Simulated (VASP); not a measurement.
# GaP (P1) in VASP: a series of runs

The runs below take GaP through single point, with PBEsol.

Everything below comes from runs of VASP 6.6.1. Logs are shortened: lines on timing, memory, paths and dates and some standing lists are left out, and cuts for length are marked.

### Step 1. The cell of the first run

The typed cell holds 16 atoms: a = 7.709 Å, b = 7.709 Å, c = 7.709 Å, α = 60.00°, β = 60.00°, γ = 60.00°.

### Step 2. Single point, PBEsol

Input file INCAR:

```
SYSTEM = GaP
ALGO = Normal
EDIFF = 1E-6
ENCUT = 520
GGA = PS
ISIF = 2
ISMEAR = -1
LASPH = .TRUE.
LCHARG = .TRUE.
LELF = .TRUE.
LREAL = Auto
LVHAR = .TRUE.
LWAVE = .FALSE.
NBANDS = 86
NELM = 60
PREC = Accurate
SIGMA = 0.112
```

Input file KPOINTS:

```
k-points
0
G
  2 2 2
  0 0 0
```

Input file POSCAR:

```
GaP
1.0
    0.0000000000      5.4507985914      5.4507985914
    5.4507985914      0.0000000000      5.4507985914
    5.4507985914      5.4507985914      0.0000000000
Ga P
8 8
Direct
   -0.0178820586      0.0235001345     -0.0308966654
    0.0083408879     -0.0081299096      0.5115181662
    0.0134206023      0.4840951203     -0.0082402604
   -0.0001219087      0.4963701107      0.4924160112
    0.4838180050      0.0174454254     -0.0075483435
    0.5229394285     -0.0218357912      0.4971112865
    0.4810461176      0.5029265811      0.0219768715
    0.5144735130      0.4963959784      0.5095140562
    0.1234652113      0.1257208441      0.1175699284
    0.1583208379      0.1120756876      0.6119116207
    0.0972465761      0.6383430688      0.1326650559
    0.1305047303      0.6132294092      0.6046394753
    0.5898199954      0.1559144015      0.1501669868
    0.6376530781      0.1234526444      0.6174164104
    0.6279272555      0.6452671000      0.1331705782
    0.6214782005      0.6067792535      0.6643093556
```

Potentials or basis: VASP PAW PBE potentials, release 64 (Ga_d, P).

The run is started by

```console
cat potpaw_PBE.64/Ga_d/POTCAR potpaw_PBE.64/P/POTCAR > POTCAR
mpirun -np 1 vasp_std > vasp.out
```

OUTCAR:

```text
SYSTEM = GaP
   EDIFF = 1E-6
   ENCUT = 520
   GGA = PS
   ISIF = 2
   ISMEAR = -1
   LASPH = .TRUE.
   LREAL = Auto
   NELM = 60
   PREC = Accurate

 ion  position               nearest neighbor table
   1  0.982  0.024  0.969-  10 2.28  11 2.44   9 2.47  13 2.50
   2  0.008  0.992  0.512-  14 2.34  10 2.34  12 2.40   9 2.48
   3  0.013  0.484  0.992-   9 2.26  11 2.40  12 2.44  15 2.45
   4  1.000  0.496  0.492-  12 2.27  11 2.27  16 2.40  10 2.43
   5  0.484  0.017  0.992-   9 2.27  15 2.36  14 2.37  13 2.54
   6  0.523  0.978  0.497-  13 2.23  10 2.30  16 2.36  14 2.40
[... 8 lines left out ...]
  15  0.628  0.645  0.133-   5 2.36   8 2.37   3 2.45   7 2.52
  16  0.621  0.607  0.664-   7 2.26   8 2.35   6 2.36   4 2.40

  LATTYP: Found a face centered cubic cell.
 ALAT       =    10.9015971828

  Lattice vectors:

 A1 = (   0.0000000000,   5.4507985914,   5.4507985914)
 A2 = (   5.4507985914,   0.0000000000,   5.4507985914)
 A3 = (   5.4507985914,   5.4507985914,   0.0000000000)

Analysis of symmetry for initial positions (statically):
=====================================================================
 Subroutine PRICEL returns:
 Original cell was already a primitive cell.

 Routine SETGRP: Setting up the symmetry group for a
 face centered cubic supercell.

 Subroutine GETGRP returns: Found  1 space group operations
 (whereof  1 operations were pure point group operations)
 out of a pool of 48 trial point group operations.

The static configuration has the point symmetry C_1 .

Analysis of symmetry for dynamics (positions and initial velocities):
=====================================================================
 Subroutine PRICEL returns:
 Original cell was already a primitive cell.

 Routine SETGRP: Setting up the symmetry group for a
 face centered cubic supercell.

 Subroutine GETGRP returns: Found  1 space group operations
 (whereof  1 operations were pure point group operations)
 out of a pool of 48 trial point group operations.

The dynamic configuration has the point symmetry C_1 .

 Subroutine INISYM returns: Found  1 space group operations
 (whereof  1 operations are pure point group operations),
 and found     1 'primitive' translations

----------------------------------------------------------------------------------------

                                     Primitive cell

  volume of cell :     323.8996

  direct lattice vectors                    reciprocal lattice vectors
     0.000000000  5.450798591  5.450798591    -0.091729678  0.091729678  0.091729678
     5.450798591  0.000000000  5.450798591     0.091729678 -0.091729678  0.091729678
     5.450798591  5.450798591  0.000000000     0.091729678  0.091729678 -0.091729678

  length of vectors
     7.708593294  7.708593294  7.708593294     0.158880463  0.158880463  0.158880463

  position of ions in fractional coordinates (direct lattice)
     0.982117941  0.023500134  0.969103335
     0.008340888  0.991870090  0.511518166
     0.013420602  0.484095120  0.991759740
     0.999878091  0.496370111  0.492416011
     0.483818005  0.017445425  0.992451657
     0.522939429  0.978164209  0.497111287
[... 8 lines left out ...]
     0.627927255  0.645267100  0.133170578
     0.621478201  0.606779254  0.664309356

  ion indices of the primitive-cell ions
   primitive index   ion index
                 1           1
                 2           2
                 3           3
                 4           4
                 5           5
                 6           6
[... 8 lines left out ...]
                15          15
                16          16

----------------------------------------------------------------------------------------

 KPOINTS: k-points

Automatic generation of k-mesh.
 Grid dimensions read from file:
 generate k-points for:    2    2    2

 Generating k-lattice:

  Cartesian coordinates                     Fractional coordinates (reciprocal lattice)
    -0.045864839  0.045864839  0.045864839     0.500000000  0.000000000  0.000000000
     0.045864839 -0.045864839  0.045864839     0.000000000  0.500000000  0.000000000
     0.045864839  0.045864839 -0.045864839     0.000000000  0.000000000  0.500000000

  Length of vectors
     0.079440231  0.079440231  0.079440231

  Shift w.r.t. Gamma in fractional coordinates (k-lattice)
     0.000000000  0.000000000  0.000000000

 Subroutine IBZKPT returns following result:
 ===========================================

 Found      8 irreducible k-points:

 Following reciprocal coordinates:
            Coordinates               Weight
  0.000000  0.000000  0.000000      1.000000
  0.500000  0.000000  0.000000      1.000000
  0.000000  0.500000  0.000000      1.000000
  0.000000  0.000000  0.500000      1.000000
  0.500000  0.500000  0.500000      1.000000
  0.500000  0.500000  0.000000      1.000000
  0.000000  0.500000  0.500000      1.000000
  0.500000  0.000000  0.500000      1.000000
   k-points           NKPTS =      8   k-points in BZ     NKDIM =      8   number of bands    NBANDS=     86
   number of dos      NEDOS =    301   number of ions     NIONS =     16
   total plane-waves  NPLWV = 216000
   dimension x,y,z NGX =    60 NGY =   60 NGZ =   60
   dimension x,y,z NGXF=   120 NGYF=  120 NGZF=  120
   ions per type =               8   8
   NGX,Y,Z   is equivalent  to a cutoff of  12.94, 12.94, 12.94 a.u.
   NGXF,Y,Z  is equivalent  to a cutoff of  25.88, 25.88, 25.88 a.u.
 SYSTEM =  GaP
   PREC   = accura    normal or accurate (medium, high low for compatibility)
   ISTART =      0    job   : 0-new  1-cont  2-samecut
   ICHARG =      2    charge: 1-file 2-atom 10-const
   ISPIN  =      1    spin polarized calculation?
   LNONCOLLINEAR =      F non collinear calculations
   LSORBIT =      F    spin-orbit coupling
   LASPH  =      T    aspherical Exc in radial PAW
   ENCUT  =  520.0 eV  38.22 Ry    6.18 a.u.  14.33 14.33 14.33*2*pi/ulx,y,z
   NELM   =     60;   NELMIN=  2; NELMDL= -5     # of ELM steps
   EDIFF  = 0.1E-05   stopping-criterion for ELM
   LREAL  =      T    real-space projection
   EDIFFG = 0.1E-04   stopping-criterion for IOM
   NSW    =      0    number of steps for IOM
   IBRION =     -1    ionic relax: 0-MD 1-quasi-New 2-CG
   NFREE  =      0    steps in history (QN), initial steepest desc. (CG)
   ISIF   =      2    stress and relaxation
   ISYM   =      2    0-nonsym 1-usesym 2-fastsym
   POTIM  = 0.5000    time-step for ionic-motion
   TEBEG  =    0.0;   TEEND  =   0.0 temperature during run
   PSTRESS=    0.0 pullay stress
   NELECT =     144.0000    total number of electrons
   NUPDOWN=      -1.0000    fix difference up-down
   EMIN   =  10.00;   EMAX   =-10.00  energy-range for DOS
   EFERMI =   0.00;   METHOD = LEGACY
   ISMEAR =    -1;   SIGMA  =   0.11  broadening in eV -4-tet -1-fermi 0-gaus
   EFERMI_NEDOS =   21; number of points for ismear=-14 and -15
   IALGO  =     38    algorithm
   IMIX   =      4    mixing-type and parameters
     AMIX     =   0.40;   BMIX     =  1.00
     AMIX_MAG =   1.60;   BMIX_MAG =  1.00
  volume/ion in A,a.u.               =      20.24       136.61
  Fermi-wavevector in a.u.,A,eV,Ry     =   1.249469  2.361154 21.241049  1.561173
  Thomas-Fermi vector in A             =   2.383508
   LORBIT       =      0    0 simple, 1 ext, 2 COOP (PROOUT), +10 PAW based schemes
   GGA     = PS    functional components
   LHFCALC =     F    Hartree Fock is set to
   AEXX    =    0.0000 exact exchange contribution
   IVDW    =     0    specifies the selected vdW correction
   LEPSILON=     F    determine dielectric tensor
   LRPA    =     F    only Hartree local field effects (RPA)
 non-spin polarized calculation
  energy-cutoff  :      520.00
  volume of cell :      323.90
 maximum number of plane-waves:      8754
 NGX is ok and might be reduce to    60
   NGX = 29   NGY = 29   NGZ = 29

 number of electron     143.9999996 magnetization

 Free energy of the ion-electron system (eV)
  ---------------------------------------------------
  ext. energy  EPLUGINS =         0.00000000
  ---------------------------------------------------
  free energy    TOTEN  =       -76.83121974 eV

  energy without entropy =      -76.82364909  energy(sigma->0) =      -76.82743441

 E-fermi :   5.2902     XC(G=0): -10.0174

 val. band max:        4.8470285038   @ k =   0.0000   0.0000   0.0000
 cond. band min:       5.7867815570   @ k =   0.0000   0.0000   0.0000
 fundamental gap:      0.9397530532
 Fermi energy:         5.2902386538

 k-point     1 :       0.0000    0.0000    0.0000
  band No.  band energies     occupation
      1     -10.3637      2.00000
      2     -10.3023      2.00000
      3     -10.2819      2.00000
      4     -10.1991      2.00000
      5     -10.1953      2.00000
      6     -10.1740      2.00000
[... 76 lines left out ...]
     83       6.4938      0.00004
     84       8.2107      0.00000

 k-point     2 :       0.5000    0.0000    0.0000
  band No.  band energies     occupation
      1     -10.3637      2.00000
      2     -10.2939      2.00000
      3     -10.2764      2.00000
      4     -10.1965      2.00000
      5     -10.1912      2.00000
      6     -10.1707      2.00000
[... 511 lines left out ...]
     83       9.3807      0.00000
     84       9.4075      0.00000

 k-point     8 :       0.5000    0.0000    0.5000
  band No.  band energies     occupation
      1     -10.3583      2.00000
      2     -10.2982      2.00000
      3     -10.2718      2.00000
      4     -10.1963      2.00000
      5     -10.1900      2.00000
      6     -10.1719      2.00000
[... 76 lines left out ...]
     83       9.2694      0.00000
     84       9.3791      0.00000
 [bands above 84 left out]

------------------------ aborting loop because EDIFF is reached ----------------------------------------

  FORCE on cell =-STRESS in cart. coord.  units (eV):
  Direction    XX          YY          ZZ          XY          YZ          ZX
  --------------------------------------------------------------------------------------
  -------------------------------------------------------------------------------------
  Total       -0.4988504      0.7272018      0.9892814     -0.2696330     -2.9648983     -0.4342549
  in kB       -2.4675760      3.5971216      4.8935050     -1.3337463    -14.6659425     -2.1480527
  external PRESSURE =       2.0076835 kB  Pullay stress =       0.0000000 kB

 VOLUME and BASIS-vectors are now :
 -----------------------------------------------------------------------------
  energy-cutoff  :      520.00
  volume of cell :      323.90
      direct lattice vectors                 reciprocal lattice vectors
     0.000000000  5.450798591  5.450798591    -0.091729678  0.091729678  0.091729678
     5.450798591  0.000000000  5.450798591     0.091729678 -0.091729678  0.091729678
     5.450798591  5.450798591  0.000000000     0.091729678  0.091729678 -0.091729678

 POSITION                                       TOTAL-FORCE (eV/Angst)
 -----------------------------------------------------------------------------------
      5.41048     10.63571      5.48142         1.096029      1.119492     -0.668517
      8.19467      2.83365      5.45195        -0.908717     -0.401462      0.093256
      8.04459      5.47904      2.71186         0.883563     -0.950328      0.501209
      5.38967      8.13419      8.15575        -0.034036      0.227351     -0.779281
      5.50475      8.04685      2.73229        -0.042839      0.894911      0.582008
      8.04143      5.56009      8.18221         0.678930      1.091092     -0.139853
[... 8 lines left out ...]
      4.24311      4.14859      6.93993        -0.837389     -0.160400     -0.480430
      6.92845      7.00857      6.69498        -1.023830     -0.689830      0.766605
 -----------------------------------------------------------------------------------
    total drift:                                0.002349      0.005195      0.004010

  FREE ENERGIE OF THE ION-ELECTRON SYSTEM (eV)
  ---------------------------------------------------
  free  energy   TOTEN  =       -76.8312197372 eV

  energy  without entropy=      -76.8236490901  energy(sigma->0) =      -76.82743441
```

Run time: 6.4 min. Hardware: 1 thread of Intel Xeon Platinum 8375C at 2.90GHz (Ice Lake), shared host; peak memory 0.53 GiB.

What came out:

| Quantity | Value |
| --- | --- |
| Free energy | -76.8312 eV |
| Pressure | 0.2 GPa |
| Largest force | 3.113 eV/Å |
| Band gap on the k mesh | 0.94 eV |

Forces on the atoms (eV/Å):
```
Ga   1.096  1.119 -0.669
Ga  -0.909 -0.401  0.093
Ga   0.884 -0.950  0.501
Ga  -0.034  0.227 -0.779
Ga  -0.043  0.895  0.582
Ga   0.679  1.091 -0.140
Ga   2.371 -0.085  0.789
Ga  -0.114 -0.806 -0.215
P    0.011 -0.035 -1.249
P    0.537 -1.127 -0.363
P   -0.874 -0.604  0.770
P    1.119  1.258  0.721
P   -3.110  0.048 -0.136
P    0.248  0.220 -0.192
P   -0.837 -0.160 -0.480
P   -1.024 -0.690  0.767
```

Caveat: the k points lie up to 0.50 Å⁻¹ apart; the PAW data sets were made with another functional, which shifts forces and pressure a little. A k mesh can miss the band edges.

(Continued in part 2 of 2.)
